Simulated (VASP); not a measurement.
A convergence study with VASP on MnAs (NiAs type): one setting is varied, all else stays as given below, so the limit is that of these other settings.

```
MnAs
1.0
    1.86000    -3.22161     0.00000
    1.86000     3.22161     0.00000
    0.00000     0.00000     5.70000
Mn As
2 2
Direct
  0.00000   0.00000   0.50000
  0.00000   0.00000   0.00000
  0.33333   0.66667   0.25000
  0.66667   0.33333   0.75000
```
Starting moments (μB, in the order of the record's atoms Mn Mn As As): 3.6 3.6 0.0 0.0.

Method: PBE GGA, VASP's PBE PAW potentials (set 64) (plane waves; VASP). The tightest run used: 550 eV cut-off, 15×15×8 Monkhorst-Pack mesh, first-order Methfessel-Paxton smearing of 0.10 eV, potentials Mn_pv As.

The moments were started parallel, and other spin orders were not tried in this run.

The reference is 15×15×8 mesh, which took about 4 core-minutes. The timings are rough (shared machines, no repeats); factors under 2 mean little.

Question: Of the settings 1×1×1 mesh; 2×2×1 mesh; 3×3×2 mesh; 4×4×2 mesh; 5×5×3 mesh; 6×6×3 mesh; 7×7×4 mesh; 8×8×4 mesh; 9×9×5 mesh; 10×10×5 mesh; 11×11×6 mesh; 12×12×7 mesh; 13×13×7 mesh; 14×14×8 mesh; 15×15×8 mesh, which is the lowest that keeps the difference from the reference in E (eV/atom) within 0.005 from there on, and what does it cost?

Answer: 8×8×4 mesh; its cost over the reference is about 1/3.
```tsv
setting	difference in E (eV/atom)	cost over the reference
1×1×1 mesh	2.4993	about 1/20
2×2×1 mesh	0.1369	about 1/20
3×3×2 mesh	0.0109	about 1/20
4×4×2 mesh	0.0048	about 1/10
5×5×3 mesh	0.0073	about 1/8
6×6×3 mesh	0.0037	about 1/4
7×7×4 mesh	0.0052	about 1/6
8×8×4 mesh	0.0021	about 1/3
9×9×5 mesh	0.0014	about 1/3
10×10×5 mesh	0.0009	within a factor of 2
11×11×6 mesh	0.0004	about 1/2
12×12×7 mesh	0.0012	within a factor of 2
13×13×7 mesh	0.0003	within a factor of 2
14×14×8 mesh	0.0009	about 2 times
15×15×8 mesh	0.0000	reference
```

Left out are rungs that failed or repeat a setting and relaxations that didn't move; long series are thinned to 24 rows.

The compound is MnAs in the NiAs type structure. The cell was not relaxed at this level.
